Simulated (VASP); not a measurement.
Here is the system:

```
CELL_PARAMETERS angstrom
      1.61445    -2.79630     0.00000
      1.61445     2.79630     0.00000
      0.00000     0.00000     5.17331
ATOMIC_POSITIONS crystal
  Zr 0.33333 0.66667 0.25000
  Zr 0.66667 0.33333 0.75000
```

The numbers are results of PBE GGA, VASP's PBE PAW potentials (set 64) (plane waves; VASP), not measurements. Settings: 480 eV cut-off, 12×12×8 Γ-centred mesh, first-order Methfessel-Paxton smearing of 0.10 eV, potentials Zr_sv.

Energy and stress use the plane-wave basis of the starting cell.

Problem. The ions, cell shape and volume at an external pressure of 30.0 GPa are relaxed. Predict the relaxed structure.

Solution. 
```
CELL_PARAMETERS angstrom
      1.47776    -2.55955     0.00000
      1.47776     2.55955     0.00000
      0.00000     0.00000     4.91548
ATOMIC_POSITIONS crystal
  Zr 0.33333 0.66667 0.25000
  Zr 0.66667 0.33333 0.75000
```
Space group P6_3/mmc (194), at a tolerance of 0.03 Å.

Problem. How do energy and volume change from the first to the last step?

Solution. The energy (σ→0) changes by +387.1 meV/atom and the volume by -20.4 %, in 11 ionic steps.

```tsv
step	E(σ→0) (eV)	max force (eV/Å)	pressure (GPa)	volume (Å³)
1	-17.0386	0.000	0.25	46.71
2	-8.0200	0.000	201.45	23.10
3	-16.5283	0.000	23.21	38.83
4	-16.3451	0.000	28.28	37.69
5	-16.2796	0.000	30.04	37.33
6	-16.3119	0.000	29.18	37.50
7	-16.3068	0.000	29.18	37.43
8	-16.2893	0.000	29.24	37.32
9	-16.2944	0.000	29.21	37.35
10	-16.1964	0.000	31.77	36.83
11	-16.2644	0.000	30.00	37.18
```

The compound is Zr in the hcp structure. This run relaxes it under an external pressure of 30 GPa, where hcp isn't the stable phase: zirconium transforms to the hexagonal ω phase under compression, which a local relaxation from hcp doesn't reach. Symmetry was kept, so distortions that lower it aren't found.
